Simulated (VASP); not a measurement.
VASP runs on GaSe (space group P6_3/mmc) share one base input (PBE GGA, plane waves, VASP's PBE PAW potentials (set 64)) and change the settings named in each case.

### INCAR
```
ALGO = Normal
EDIFF = 1E-6
ENCUT = 300
GGA = PE
ISIF = 2
ISMEAR = 0
LASPH = .True.
LCHARG = .False.
LMAXMIX = 4
LREAL = .False.
LWAVE = .False.
NELM = 100
PREC = Accurate
SIGMA = 0.01
SYSTEM = GaSe
```

### POSCAR
```
GaSe
1
    3.8140680000     0.0000000000     0.0000000000
   -1.9070340000     3.3030800000     0.0000000000
    0.0000000000     0.0000000000    16.7073920000
Ga Se
4 4
Direct
  0.3333330000   0.6666670000   0.1761400000
  0.6666670000   0.3333330000   0.8238600000
  0.6666670000   0.3333330000   0.6761400000
  0.3333330000   0.6666670000   0.3238600000
  0.3333330000   0.6666670000   0.6061300000
  0.6666670000   0.3333330000   0.3938700000
  0.6666670000   0.3333330000   0.1061300000
  0.3333330000   0.6666670000   0.8938700000
```

KPOINTS:
```
Automatic mesh
0
G
5 5 1
0 0 0
```

POTCAR, in this order: Ga_d Se (PBE.64 set). Program: vasp_std.

```tsv
change	E(σ→0) (eV/atom)	pressure (GPa)
base run	-3.7828	0.45
GGA = PS	[?]	[?]
GGA_COMPAT = .FALSE., LNONCOLLINEAR = .TRUE., LSORBIT = .TRUE., MAGMOM = 0.0 0.0 0.0 0.0 0.0 0.0 0.0 0.0 0.0 0.0 0.0 0.0 0.0 0.0 0.0 0.0 0.0 0.0 0.0 0.0 0.0 0.0 0.0 0.0, program vasp_ncl	[?]	[?]
KPOINTS 2×2×1 Γ-centred mesh	-3.3498	3.96
```

Problem. Some entries are withheld; supply them.

Solution. 
- GGA = PS, E(σ→0) (eV/atom): -4.1376
- GGA = PS, pressure (GPa): -2.05
- GGA_COMPAT = .FALSE., LNONCOLLINEAR = .TRUE., LSORBIT = .TRUE., MAGMOM = 0.0 0.0 0.0 0.0 0.0 0.0 0.0 0.0 0.0 0.0 0.0 0.0 0.0 0.0 0.0 0.0 0.0 0.0 0.0 0.0 0.0 0.0 0.0 0.0, program vasp_ncl, E(σ→0) (eV/atom): -3.7952
- GGA_COMPAT = .FALSE., LNONCOLLINEAR = .TRUE., LSORBIT = .TRUE., MAGMOM = 0.0 0.0 0.0 0.0 0.0 0.0 0.0 0.0 0.0 0.0 0.0 0.0 0.0 0.0 0.0 0.0 0.0 0.0 0.0 0.0 0.0 0.0 0.0 0.0, program vasp_ncl, pressure (GPa): 0.52

Energies of different potentials or functionals have different zeros.

The structure comes from a computed database's GaSe entry. The cell was not relaxed at this level, its lattice was scaled by up to 2.5 %.
